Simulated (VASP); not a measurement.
All values below come from PBE GGA with spin-orbit coupling, VASP's PBE PAW potentials (set 64) (plane waves; VASP 6.6.1).

VASP ran on this input.

**INCAR**
```
! general
SYSTEM        = LiI
PREC          = Accurate
ENCUT         = 400
LREAL         = F
LASPH         = T

! electronic loop
EDIFF         = 1E-6
NELM          = 100
ALGO          = Normal
LMAXMIX       = 4

! smearing
ISMEAR        = 0
SIGMA         = 0.01

! functional
GGA           = PE
GGA_COMPAT    = F

! spin
MAGMOM        = 0.0 0.0 0.0 0.0 0.0 0.0
LSORBIT       = T
LNONCOLLINEAR = T

! ions
ISIF          = 2

! output
LWAVE         = F
LCHARG        = F
LORBIT        = 11
```

**KPOINTS**
```
Automatic mesh
0
Gamma
8 8 8
0 0 0
```

### POSCAR
```
LiI
1
    0.0000000000     2.9274760000     2.9274760000
    2.9274760000     0.0000000000     2.9274760000
    2.9274760000     2.9274760000     0.0000000000
Li I
1 1
Direct
  0.0000000000   0.0000000000   0.0000000000
  0.5000000000   0.5000000000   0.5000000000
```

POTCAR, in this order: Li_sv I (PBE.64 set). Program: vasp_ncl.

Output

**OSZICAR**
```
       N       E                     dE             d eps       ncg     rms          rms(c)
DAV:   1     0.458787226659E+02    0.45879E+02   -0.31620E+03  1044   0.835E+02
DAV:   2    -0.136860896100E+01   -0.47247E+02   -0.45765E+02  1384   0.176E+02
DAV:   3    -0.585750053738E+01   -0.44889E+01   -0.44668E+01  1946   0.461E+01
DAV:   4    -0.597117648852E+01   -0.11368E+00   -0.11357E+00  1458   0.861E+00
DAV:   5    -0.597596024838E+01   -0.47838E-02   -0.47831E-02  1578   0.134E+00    0.418E+00
DAV:   6    -0.596190719505E+01    0.14053E-01   -0.17216E-02  1266   0.101E+00    0.259E+00
DAV:   7    -0.596519768930E+01   -0.32905E-02   -0.78240E-03  1444   0.606E-01    0.168E+00
DAV:   8    -0.597012173896E+01   -0.49240E-02   -0.72303E-03  1206   0.694E-01    0.138E-01
DAV:   9    -0.597020640701E+01   -0.84668E-04   -0.13436E-03  1390   0.325E-01    0.603E-02
DAV:  10    -0.597023030979E+01   -0.23903E-04   -0.43433E-05  1276   0.580E-02    0.371E-02
DAV:  11    -0.597025332643E+01   -0.23017E-04   -0.18123E-05  1152   0.378E-02    0.999E-03
DAV:  12    -0.597025761061E+01   -0.42842E-05   -0.63955E-06  1248   0.232E-02    0.404E-03
DAV:  13    -0.597025836233E+01   -0.75172E-06   -0.17569E-07   862   0.452E-03
   1 F= -.59702584E+01 E0= -.59702584E+01  d E =-.354518E-24  mag=     0.0000    -0.0000     0.0000
```

OUTCAR:
```
------------------------ aborting loop because EDIFF is reached ----------------------------------------
  FORCE on cell =-STRESS in cart. coord.  units (eV):
  Direction    XX          YY          ZZ          XY          YZ          ZX
  --------------------------------------------------------------------------------------
  Total        0.4161935      0.4161935      0.4161935      0.0000000      0.0000000     -0.0000000
  in kB       13.2891083     13.2891083     13.2891083      0.0000000      0.0000000     -0.0000000
  external PRESSURE =      13.2891083 kB  Pullay stress =       0.0000000 kB
  volume of cell :       50.18
      direct lattice vectors                 reciprocal lattice vectors
     0.000000000  2.927476000  2.927476000    -0.170795593  0.170795593  0.170795593
     2.927476000  0.000000000  2.927476000     0.170795593 -0.170795593  0.170795593
     2.927476000  2.927476000  0.000000000     0.170795593  0.170795593 -0.170795593
 POSITION                                       TOTAL-FORCE (eV/Angst)
 -----------------------------------------------------------------------------------
      0.00000      0.00000      0.00000        -0.000000      0.000000     -0.000000
      2.92748      2.92748      2.92748         0.000000     -0.000000      0.000000
 -----------------------------------------------------------------------------------
    total drift:                                0.000000      0.000000      0.000000
  FREE ENERGIE OF THE ION-ELECTRON SYSTEM (eV)
  ---------------------------------------------------
  free  energy   TOTEN  =        -5.9702583623 eV

  energy  without entropy=       -5.9702583623  energy(sigma->0) =       -5.97025836

 total charge

# of ion       s       p       d       tot
------------------------------------------
    1        2.005   0.035   0.000   2.040
    2        1.497   2.863   0.008   4.368
--------------------------------------------------
tot          3.502   2.898   0.008   6.408

 magnetization (x)

# of ion       s       p       d       tot
------------------------------------------
    1        0.000  -0.000   0.000  -0.000
    2       -0.000   0.000   0.000  -0.000
--------------------------------------------------
tot         -0.000  -0.000   0.000  -0.000

 magnetization (y)

# of ion       s       p       d       tot
------------------------------------------
    1       -0.000   0.000   0.000  -0.000
    2        0.000  -0.000   0.000  -0.000
--------------------------------------------------
tot         -0.000  -0.000   0.000  -0.000

 magnetization (z)

# of ion       s       p       d       tot
------------------------------------------
    1        0.000   0.000   0.000   0.000
    2        0.000   0.000   0.000   0.000
--------------------------------------------------
tot          0.000   0.000   0.000   0.000

 Ion:    1  E_soc:     -0.0000008

 Ion:    2  E_soc:     -0.2442208
```
(Selected blocks of OUTCAR.)

At this cut-off the stress carries a Pulay error, which pulls relaxed volumes low.

The structure comes from a computed database's LiI entry; how it stands against other phases isn't given here. The rock-salt cell was rescaled from that entry and not relaxed; it is compressed here, hence the positive pressure of about 13 kB. The run is one of a series of settings (GGA_COMPAT = .FALSE., LNONCOLLINEAR = .TRUE., LSORBIT = .TRUE., MAGMOM = 0.0 0.0 0.0 0.0 0.0 0.0, program vasp_ncl against the base run), some of them coarse on purpose.
